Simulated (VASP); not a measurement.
These are PBE GGA, VASP's PBE PAW potentials (set 64) (plane waves; VASP 6.6.1) values and carry that method's errors.

A VASP calculation is set up with these files.

KPOINTS:
```
K-points
0
G
  4 4 4
0 0 0
```

**INCAR**
```
SYSTEM = Ge
PREC = Normal; ENCUT = 500; LREAL = .FALSE.
LASPH = .TRUE.; NBANDS = 160
EDIFF = 1E-8; NELM = 1; ALGO = Exact
ISMEAR = 0; SIGMA = 0.01
GGA = PE
LWAVE = .TRUE.; LCHARG = .FALSE.
LOPTICS = .TRUE.
```

File POSCAR:
```
Ge
1
    0.0000000000     2.7907660000     2.7907660000
    2.7907660000     0.0000000000     2.7907660000
    2.7907660000     2.7907660000     0.0000000000
Ge
2
Direct
  0.0000000000   0.0000000000   0.0000000000
  0.2500000000   0.2500000000   0.2500000000
```

POTCAR, in this order: Ge_d_GW (PBE.64 set). Program: vasp_std. Read from the step before: WAVECAR.

Output of the run:

**OUTCAR**
```
 ion  position               nearest neighbor table
   1  0.000  0.000  0.000-   2 2.42   2 2.42   2 2.42   2 2.42
   2  0.250  0.250  0.250-   1 2.42   1 2.42   1 2.42   1 2.42
  LATTYP: Found a face centered cubic cell.
 ALAT       =     5.5815320000
 Subroutine PRICEL returns:
 Original cell was already a primitive cell.
 Subroutine GETGRP returns: Found 48 space group operations
The static configuration has the point symmetry T_d .
 The point group associated with its full space group is O_h .
The dynamic configuration has the point symmetry T_d .
 Subroutine INISYM returns: Found 48 space group operations
 Subroutine IBZKPT returns following result:
 Found      8 irreducible k-points:

 Following reciprocal coordinates:
            Coordinates               Weight
  0.000000  0.000000  0.000000      1.000000
  0.250000  0.000000  0.000000      8.000000
  0.500000  0.000000  0.000000      4.000000
  0.250000  0.250000  0.000000      6.000000
  0.500000  0.250000  0.000000     24.000000
 -0.250000  0.250000  0.000000     12.000000
  0.500000  0.500000  0.000000      3.000000
 -0.250000  0.500000  0.250000      6.000000
   k-points           NKPTS =      8   k-points in BZ     NKDIM =      8   number of bands    NBANDS=    160
   number of dos      NEDOS =    301   number of ions     NIONS =      2
   total plane-waves  NPLWV =  13824
   dimension x,y,z NGX =    24 NGY =   24 NGZ =   24
   dimension x,y,z NGXF=    48 NGYF=   48 NGZF=   48
   ions per type =               2
   PREC   = normal    normal or accurate (medium, high low for compatibility)
   ISTART =      1    job   : 0-new  1-cont  2-samecut
   ICHARG =      0    charge: 1-file 2-atom 10-const
   ISPIN  =      1    spin polarized calculation?
   LNONCOLLINEAR =      F non collinear calculations
   LSORBIT =      F    spin-orbit coupling
   INIWAV =      1    electr: 0-lowe 1-rand  2-diag
   ENCUT  =  500.0 eV  36.75 Ry    6.06 a.u.   7.20  7.20  7.20*2*pi/ulx,y,z
   NELM   =      1;   NELMIN=  2; NELMDL=  0     # of ELM steps
   EDIFF  = 0.1E-07   stopping-criterion for ELM
   LREAL  =      F    real-space projection
   NLSPLINE    = F    spline interpolate recip. space projectors
   LMAXMIX     =    2 max onsite mixed and CHGCAR
   VOSKOWN=      0    Vosko Wilk Nusair interpolation
   EDIFFG = 0.1E-06   stopping-criterion for IOM
   NSW    =      0    number of steps for IOM
   NBLOCK =      1;   KBLOCK =      1    inner block; outer block
   IBRION =     -1    ionic relax: 0-MD 1-quasi-New 2-CG
   NFREE  =      0    steps in history (QN), initial steepest desc. (CG)
   ISIF   =      2    stress and relaxation
   ISYM   =      2    0-nonsym 1-usesym 2-fastsym
   TEIN   =    0.0    initial temperature
   TEBEG  =    0.0;   TEEND  =   0.0 temperature during run
   SMASS  =  -3.00    Nose mass-parameter (am)
   PSTRESS=    0.0 pullay stress
   NELECT =      28.0000    total number of electrons
   EFERMI =   0.00;   METHOD = LEGACY
   ISMEAR =     0;   SIGMA  =   0.01  broadening in eV -4-tet -1-fermi 0-gaus
   IALGO  =     90    algorithm
   LDIAG  =      T    sub-space diagonalisation (order eigenvalues)
   IMIX   =      4    mixing-type and parameters
     AMIX     =   0.40;   BMIX     =  1.00
     AMIX_MAG =   1.60;   BMIX_MAG =  1.00
     AMIN     =   0.10
   GGA     = PE    functional components
   VOSKOWN =     0    Vosko Wilk Nusair interpolation
   LHFCALC =     F    Hartree Fock is set to
   LHFONE  =     F    Hartree Fock one center treatment
   AEXX    =    0.0000 exact exchange contribution
   IVDW    =     0    specifies the selected vdW correction
   LEPSILON=     F    determine dielectric tensor
   LRPA    =     F    only Hartree local field effects (RPA)
  energy-cutoff  :      500.00
  volume of cell :       43.47
...
```

### OSZICAR
```
       N       E                     dE             d eps       ncg     rms          rms(c)
DIA:   1    -0.867145403522E+01   -0.86715E+01    0.00000E+00     0   0.000E+00
   1 F= -.86714540E+01 E0= -.86714540E+01  d E =-.996036E-12
 imaginary and real dielectric function
```

File OUTCAR:
```


 plasma frequency squared (from intraband transitions) (eV^2)
  --------------------------------------------------------------------------------------
       0.000      -0.000       0.000
      -0.000       0.000       0.000
      -0.000      -0.000       0.000

 plasma frequency squared (from interband transitions, int dw w eps(2)(w)) (eV^2)
  --------------------------------------------------------------------------------------
     634.766       0.000       0.000      -0.000      -0.000       0.000
       0.000       0.000     634.766       0.000       0.000      -0.000
      -0.000      -0.000       0.000       0.000     634.766       0.000
```
(Selected blocks of OUTCAR.)

OUTCAR:
```
 val. band max:        3.2889168692   @ k =   0.0000   0.0000   0.0000

 cond. band min:       3.5956184787   @ k =   0.5000   0.0000   0.0000



 k-point     1 :       0.0000    0.0000    0.0000
  band No.  band energies     occupation
      1     -21.6206      2.00000
      2     -21.6206      2.00000
      3     -21.6206      2.00000
      4     -21.5823      2.00000
      5     -21.5823      2.00000
      6     -21.3491      2.00000
      7     -21.3491      2.00000
      8     -21.3491      2.00000
      9     -21.3315      2.00000
     10     -21.3315      2.00000
     11      -9.8098      2.00000
     12       3.2889      2.00000
     13       3.2889      2.00000
     14       3.2889      2.00000
     15       3.6988      0.00000
     16       5.8405      0.00000
     17       5.8405      0.00000
     18       5.8405      0.00000
     19       9.8279      0.00000
     20      12.8553      0.00000
     21      12.8553      0.00000
     22      14.1599      0.00000
     23      14.1599      0.00000
     24      14.1599      0.00000
     25      17.3343      0.00000
     26      29.2478      0.00000
     27      29.2478      0.00000
     28      29.2478      0.00000
     29      29.8780      0.00000
     30      29.8780      0.00000
     31      29.8780      0.00000
     32      30.0626      0.00000
     33      30.0626      0.00000
     34      30.0626      0.00000
     35      31.1089      0.00000
     36      31.1089      0.00000
     37      38.7765      0.00000
     38      43.2569      0.00000
     39      43.2569      0.00000
     40      43.2569      0.00000
     41      43.5054      0.00000
     42      44.0847      0.00000
     43      44.0847      0.00000
     44      44.0847      0.00000
     45      44.4884      0.00000
     46      44.4884      0.00000
     47      44.4884      0.00000
     48      44.8924      0.00000
     49      44.8925      0.00000
     50      44.8925      0.00000
     51      45.2796      0.00000
     52      45.2796      0.00000
...
```

This step makes a single exact diagonalisation, starting from the orbitals read from WAVECAR, to get the many empty bands; it runs no self-consistency cycle of its own.

The compound is Ge in the diamond structure. This cell is one point of a volume scan, at 0.96 of the reference volume. The k-mesh is coarse (spacing up to 0.49 per Å, 2π included), so the numbers may not be converged in it.
